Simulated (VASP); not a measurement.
All values below come from PBE GGA + U (Dudarev), VASP's PBE PAW potentials (set 64) (plane waves; VASP).

Input for VASP

**POSCAR**
```
Ba(ZnAs)2
1
   -2.0537850000     2.0537850000     6.8109750000
    2.0537850000    -2.0537850000     6.8109750000
    2.0537850000     2.0537850000    -6.8109750000
Ba Zn As
1 2 2
Direct
  0.0000000000   0.0000000000   0.0000000000
  0.7500000000   0.2500000000   0.5000000000
  0.2500000000   0.7500000000   0.5000000000
  0.6386100000   0.6386100000   0.0000000000
  0.3613900000   0.3613900000   0.0000000000
```

**KPOINTS**
```
Automatic mesh
0
Gamma
10 10 10
0 0 0
```

### INCAR
```
ALGO = Normal
EDIFF = 1E-6
ENCUT = 400
GGA = PE
ISIF = 2
ISMEAR = 1
LASPH = T
LCHARG = F
LDAU = T
LDAUJ = 0 0 0
LDAUL = -1 2 -1
LDAUPRINT = 1
LDAUTYPE = 2
LDAUU = 0 1.0 0
LMAXMIX = 4
LORBIT = 10
LREAL = F
LWAVE = F
NELM = 100
PREC = Accurate
SIGMA = 0.1
SYSTEM = Ba(ZnAs)2
```

POTCAR, in this order: Ba_sv Zn As (PBE.64 set). Program: vasp_std.

Problem. What will the output report for the number of irreducible k-points (NKPTS), number of bands (NBANDS), largest plane-wave count, number of space-group operations, FFT grid (NGX, NGY, NGZ)?

Solution. 
```yaml
number of irreducible k-points (NKPTS): 102
number of bands (NBANDS): 26
largest_plane_wave_count: 2108
number_of_space_group_operations: 16
FFT grid (NGX, NGY, NGZ): 48 × 48 × 48
```

The structure comes from a computed database's BaZn2As2 entry (I4/mmm); how it stands against other phases isn't given here. The cell was not relaxed at this level. The run is one of a series of settings (LDAU = .TRUE., LDAUJ = 0 0 0, LDAUL = -1 2 -1, LDAUTYPE = 2, LDAUU = 0 1.0 0 against the base run), some of them coarse on purpose.
